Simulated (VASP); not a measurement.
InN (wurtzite): the band gap from VASP (plane waves, PAW) at several levels of theory. Gaps are without spin-orbit coupling. Each level names its cell: its own relaxed one, PBE's, or the starting one. A gap is the smallest over the k-mesh and a band path; hybrids may have named points in place of the path, and GW has the mesh alone.

| level | band gap (eV) |
|---|---|
| LDA (own cell) | 0 (metallic) |
| PBE (own cell) | 0 (metallic) |
| PBEsol (own cell) | 0 (metallic) |
| SCAN (own cell) | 0.03 |
| r2SCAN (own cell) | 0.08 |

The cell of the LDA (own cell) run:

```cif
data_In2N2
_chemical_formula_sum 'In2 N2'
_space_group_name_H-M_alt 'P 1'
_space_group_IT_number 1
_cell_length_a 3.51000
_cell_length_b 3.51000
_cell_length_c 5.66222
_cell_angle_alpha 90.000
_cell_angle_beta 90.000
_cell_angle_gamma 120.000
loop_
_space_group_symop_operation_xyz
  'x, y, z'
loop_
_atom_site_label
_atom_site_type_symbol
_atom_site_fract_x
_atom_site_fract_y
_atom_site_fract_z
_atom_site_occupancy
In1 In 0.66667 0.33333 0.49992 1
In2 In 0.33333 0.66667 0.99992 1
N1 N 0.66667 0.33333 0.87908 1
N2 N 0.33333 0.66667 0.37908 1
```

Only levels that ran to the end are used. Left out are those held back, those with too coarse a band path, GW runs whose mesh misses a band edge, hybrids' fits of cells that aren't cubic and levels without matching references; a question may draw on a part of the rest.

The compound is InN in the wurtzite structure.
